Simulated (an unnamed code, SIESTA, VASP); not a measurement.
CrPd3 (P1, 4 atoms in the cell) computed with different codes at matched settings

Self-consistent single point, at a second geometry (atoms moved at random). First geometry:

```
CELL_PARAMETERS angstrom
      3.89088     0.00000     0.00000
      0.00000     3.89088     0.00000
      0.00000     0.00000     3.89088
ATOMIC_POSITIONS crystal
  Cr 0.00000 0.00000 0.00000
  Pd 0.00000 0.50000 0.50000
  Pd 0.50000 0.00000 0.50000
  Pd 0.50000 0.50000 0.00000
```
The runs started spin-polarised (each program seeds the moments in its own way) and ended with the Cr moments in ferromagnetic order.

Second geometry:
```yaml
crystal:
  lattice:
    - [3.89088, 0.00000, 0.00000]
    - [0.00000, 3.89088, 0.00000]
    - [0.00000, 0.00000, 3.89088]
  atoms:
    - { symbol: Cr, position: [0.00028, 0.02043, 0.00348] }
    - { symbol: Pd, position: [0.00716, 0.49858, 0.50243] }
    - { symbol: Pd, position: [0.50900, 0.98832, 0.48651] }
    - { symbol: Pd, position: [0.48356, 0.49267, 0.00758] }
```

Shared settings, as the unnamed code writes them: kpoints.mp_grid.grid = 9 9 9; scf.occupations.method = gaussian; scf.occupations.width = 0.272 eV. Potentials and cutoffs stand in the table.

```
code                                                                                                                            model  ΔF from the first geometry (meV/atom)  pressure (GPa)  largest force (eV/Å)  size of the net moment (μB/atom)       cutoff
------  -----------------------------------------------------------------------------------------------------------------------------  -------------------------------------  --------------  --------------------  --------------------------------  -----------
VASP                                                                                       PBEsol, VASP's PBE PAW potentials (set 64)                                   19.2           -6.55                 0.813                              0.69       300 eV
SIESTA  GGA PBEsol, numerical atomic orbitals DZP, PseudoDojo PBEsol standard norm-conserving potentials (rewritten from UPF to PSML)                                   22.7           -6.03                 0.967                              0.75  grid 350 Ry
unnamed                                                                                               PBEsol, PAW files made with PBE                                   19.5           -6.20                 0.830                              0.69      default
```

Size of the force on each atom (eV/Å): Sizes of forces hide their directions.

```csv
code,Cr1,Pd2,Pd3,Pd4
VASP,0.459,0.457,0.656,0.813
SIESTA,0.569,0.541,0.755,0.967
unnamed code,0.461,0.469,0.669,0.830
```

On the unnamed code's run: with one magnetic atom in the cell only a parallel order is possible.

The spread over the programs that give each value: ΔF from the first geometry within 3.5 meV/atom; pressure within 0.52 GPa; largest force within 0.154 eV/Å; size of the net moment within 0.06 μB/atom.

SIESTA uses small atom-centred bases, whose incompleteness enters pressures, forces and empty levels differently from a plane-wave cutoff. The unnamed code's pressure is given at a fixed set of plane waves, as the other plane-wave codes print theirs; with its correction for the finite basis it is -6.16 GPa. In the force vectors, SIESTA (by 0.149) lies more than 0.08 eV/Å from the median of the plane-wave programs.

VASP's run is marked for a possible Pulay error in its stress at this cutoff; no cutoff test was made.

The starting cell comes from a database of computed structures (which also holds hypothetical and non-ambient phases and stackings), without a prior relaxation at this level. For this run, on top of that: atoms moved at random.

Keys are those of the unnamed code.
